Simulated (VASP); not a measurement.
Calculation: PBEsol GGA, VASP's PBE PAW potentials (set 64) (plane waves; VASP).

VASP ran on this input.

**POSCAR**
```
BaSr3O4
1
   -0.0000000000     2.6124962885     2.6124962885
    2.6124962885    -0.0000000000     2.6124962885
   10.4824750468    10.4824750468    -0.0324898929
Sr O Ba
3 4 1
Direct
  0.9886420733   0.9886420733   0.0085184450
  0.0000000000   0.0000000000   0.2500000000
  0.0113579267   0.0113579267   0.4914815550
  0.4939986730   0.4939986730   0.1295009952
  0.5060013270   0.5060013270   0.3704990048
  0.5173864238   0.5173864238   0.6119601821
  0.4826135762   0.4826135762   0.8880398179
  0.0000000000   0.0000000000   0.7500000000
```

**INCAR**
```
# general
SYSTEM  = BaSr3O4
PREC    = Accurate
ENCUT   = 520
LREAL   = F
LASPH   = T

# electronic loop
EDIFF   = 1E-6
NELM    = 100
ALGO    = Normal
LMAXMIX = 4

# smearing
ISMEAR  = 0
SIGMA   = 0.05

# functional
GGA     = PS

# ions
IBRION  = 2
NSW     = 60
ISIF    = 3
EDIFFG  = -0.02

# output
LWAVE   = F
LCHARG  = F
```

KPOINTS:
```
Automatic mesh
0
Gamma
7 7 2
0 0 0
```

POTCAR, in this order: Sr_sv O Ba_sv (PBE.64 set). Program: vasp_std.

### Question
What does the run give for the energy per atom (σ→0), volume per atom?

### Answer

- energy per atom (σ→0): -6.271 eV/atom
- volume per atom: 17.93 Å^3/atom

File OSZICAR:
```
...
DAV:   1    -0.501675883128E+02   -0.49166E-03   -0.32415E-02  2552   0.101E+00    0.190E-01
DAV:   2    -0.501672722417E+02    0.31607E-03   -0.19853E-03  2944   0.235E-01    0.620E-02
DAV:   3    -0.501671975802E+02    0.74661E-04   -0.16524E-04  3232   0.846E-02    0.607E-02
DAV:   4    -0.501671861148E+02    0.11465E-04   -0.42889E-05  3696   0.312E-02    0.489E-02
DAV:   5    -0.501671827312E+02    0.33835E-05   -0.18848E-05  3336   0.237E-02    0.191E-02
DAV:   6    -0.501671800378E+02    0.26934E-05   -0.14445E-05  3888   0.196E-02    0.975E-03
DAV:   7    -0.501671795734E+02    0.46437E-06   -0.20414E-06  2218   0.753E-03
   2 F= -.50167180E+02 E0= -.50167180E+02  d E =-.824854E-04
```

The structure was generated: BaSr3O4 was put into an ordered model structure (R-3m), which need not be its known phase. This run relaxes it. Symmetry was kept, so distortions that lower it aren't found. The start is the result of an earlier pass.
